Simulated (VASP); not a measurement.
Output of a VASP run:

OSZICAR:
```
       N       E                     dE             d eps       ncg     rms          rms(c)
DAV:   1     0.153699330391E+03    0.15370E+03   -0.97242E+03  5860   0.186E+03
DAV:   2    -0.991946877505E+01   -0.16362E+03   -0.15720E+03  6104   0.444E+02
DAV:   3    -0.240752944981E+02   -0.14156E+02   -0.13796E+02  7204   0.126E+02
DAV:   4    -0.248167824880E+02   -0.74149E+00   -0.73217E+00  8252   0.276E+01
DAV:   5    -0.248353542550E+02   -0.18572E-01   -0.18564E-01  7472   0.391E+00    0.179E+01
DAV:   6    -0.199734542411E+02    0.48619E+01   -0.32534E+01  7324   0.715E+01    0.660E+00
DAV:   7    -0.196688649084E+02    0.30459E+00   -0.37692E+00  7096   0.248E+01    0.471E+00
DAV:   8    -0.197018639121E+02   -0.32999E-01   -0.98973E-01  6452   0.143E+01    0.279E+00
DAV:   9    -0.196360604030E+02    0.65804E-01   -0.16670E-01  6524   0.625E+00    0.121E+00
DAV:  10    -0.196294248251E+02    0.66356E-02   -0.80404E-02  6332   0.422E+00    0.469E-01
DAV:  11    -0.196282926549E+02    0.11322E-02   -0.60426E-03  6916   0.110E+00    0.150E-01
DAV:  12    -0.196281504528E+02    0.14220E-03   -0.98773E-04  7824   0.490E-01    0.335E-02
DAV:  13    -0.196281501077E+02    0.34507E-06   -0.89972E-05  7524   0.131E-01    0.161E-02
DAV:  14    -0.196281495393E+02    0.56843E-06   -0.97005E-06  6540   0.414E-02    0.257E-03
DAV:  15    -0.196281495647E+02   -0.25436E-07   -0.60415E-07  7236   0.874E-03
   1 F= -.19628150E+02 E0= -.19628006E+02  d E =-.431670E-03
```

**OUTCAR**
```
------------------------ aborting loop because EDIFF is reached ----------------------------------------
  FORCE on cell =-STRESS in cart. coord.  units (eV):
  Direction    XX          YY          ZZ          XY          YZ          ZX
  --------------------------------------------------------------------------------------
  Total       -0.3079164     -0.8060626     -0.8060626     -0.0000000      0.0000000      0.0000000
  in kB      -25.2211813    -66.0239274    -66.0239274     -0.0000000      0.0000000      0.0000000
  external PRESSURE =     -52.4230120 kB  Pullay stress =       0.0000000 kB
  volume of cell :       19.56
      direct lattice vectors                 reciprocal lattice vectors
     0.000000000  2.145638044  2.145638044    -0.235361226  0.233030917  0.233030917
     2.124394103  0.000000000  2.145638044     0.235361226 -0.233030917  0.233030917
     2.124394103  2.145638044  0.000000000     0.235361226  0.233030917 -0.233030917
 POSITION                                       TOTAL-FORCE (eV/Angst)
 -----------------------------------------------------------------------------------
      0.00000      0.00000      0.00000         0.000000      0.000000     -0.000000
      2.12439      2.14564      2.14564        -0.000000      0.000000      0.000000
 -----------------------------------------------------------------------------------
    total drift:                                0.000000     -0.000000     -0.000000
  FREE ENERGIE OF THE ION-ELECTRON SYSTEM (eV)
  ---------------------------------------------------
  free  energy   TOTEN  =       -19.6281495647 eV

  energy  without entropy=      -19.6277178952  energy(sigma->0) =      -19.62800567
```
(Selected blocks of OUTCAR.)

File POSCAR:
```
TiN
1
    0.0000000000     2.1456380439     2.1456380439
    2.1243941029     0.0000000000     2.1456380439
    2.1243941029     2.1456380439     0.0000000000
Ti N
1 1
Direct
  0.0000000000   0.0000000000   0.0000000000
  0.5000000000   0.5000000000   0.5000000000
```

Problem. Write an INCAR and KPOINTS that could have produced this output.

Solution. This is not unique; one that fits is the input of the run itself, PBE GGA, plane waves, VASP's PBE PAW potentials (set 64).

**INCAR**
```
! general
SYSTEM  = TiN
PREC    = Accurate
ENCUT   = 600
LREAL   = .FALSE.
LASPH   = .TRUE.   ! aspherical one-centre terms

! electronic loop
EDIFF   = 1E-7   ! SCF stop (eV)
NELM    = 100   ! most electronic steps
ALGO    = Normal
LMAXMIX = 4

! smearing
ISMEAR  = 1
SIGMA   = 0.1   ! width (eV)

! functional
GGA     = PE

! ions
ISIF    = 2

! output
LWAVE   = .FALSE.
LCHARG  = .FALSE.
```

### KPOINTS
```
kpoints
0
G
14 14 14
```

POTCAR, in this order: Ti_sv N (PBE.64 set). Program: vasp_std.

The compound is TiN in the rock salt structure. This cell was strained or had an atom moved on purpose. The electron count is odd and the run is not spin-polarised, which forces a metal.
